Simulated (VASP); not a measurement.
```
Yb
1.0
    0.00000     2.79480     2.79480
    2.79480     0.00000     2.79480
    2.79480     2.79480     0.00000
Yb
1
Cartesian
  0.00000   0.00000   0.00000
```

The base run (VASP): PBE GGA, plane waves, VASP's PBE PAW potentials (set 64). Settings: 400 eV cut-off, 10×10×10 Γ-centred mesh, first-order Methfessel-Paxton smearing of 0.10 eV, potentials Yb_2.

The 4f electrons are frozen in the core of the lanthanide potential, so 4f levels are missing from the bands. In divalent Yb metal this shell is full and carries no moment.

One setting is varied; ΔE counts from the most expensive setting. The base run took about 6 core-seconds. Times come from single runs on busy shared machines, so they are rough: good to a factor of about 2.

The pressure holds a Pulay error that falls with the cut-off, as the column shows.

```json
[
 {"setting": "ENCUT = 150", "cost over the base run": "[?]", "electronic steps": "[?]", "ΔE (meV/atom)": "[?]", "pressure (GPa)": "[?]"},
 {"setting": "ENCUT = 350", "cost over the base run": "within a factor of 2", "electronic steps": "11", "ΔE (meV/atom)": "0.2", "pressure (GPa)": "-1.12"},
 {"setting": "base run", "cost over the base run": "reference", "electronic steps": "11", "ΔE (meV/atom)": "0.1", "pressure (GPa)": "-1.12"},
 {"setting": "ENCUT = 550", "cost over the base run": "within a factor of 2", "electronic steps": "11", "ΔE (meV/atom)": "0.0", "pressure (GPa)": "-1.12"},
 {"setting": "ENCUT = 500", "cost over the base run": "within a factor of 2", "electronic steps": "11", "ΔE (meV/atom)": "0.0", "pressure (GPa)": "-1.12"},
 {"setting": "ENCUT = 650", "cost over the base run": "within a factor of 2", "electronic steps": "11", "ΔE (meV/atom)": "0.0", "pressure (GPa)": "-1.12"},
 {"setting": "ENCUT = 800", "cost over the base run": "within a factor of 2", "electronic steps": "11", "ΔE (meV/atom)": "0.0", "pressure (GPa)": "-1.12"}
]
```

Problem. Fill in the missing entries.

Solution. 
- ENCUT = 150, cost over the base run: about 1/3
- ENCUT = 150, electronic steps: 10
- ENCUT = 150, ΔE (meV/atom): 9.8
- ENCUT = 150, pressure (GPa): -1.32

Left out are runs that failed, have no time on record or changed the cell.

The crystal is elemental Yb in the fcc structure. The cell was not relaxed at this level.
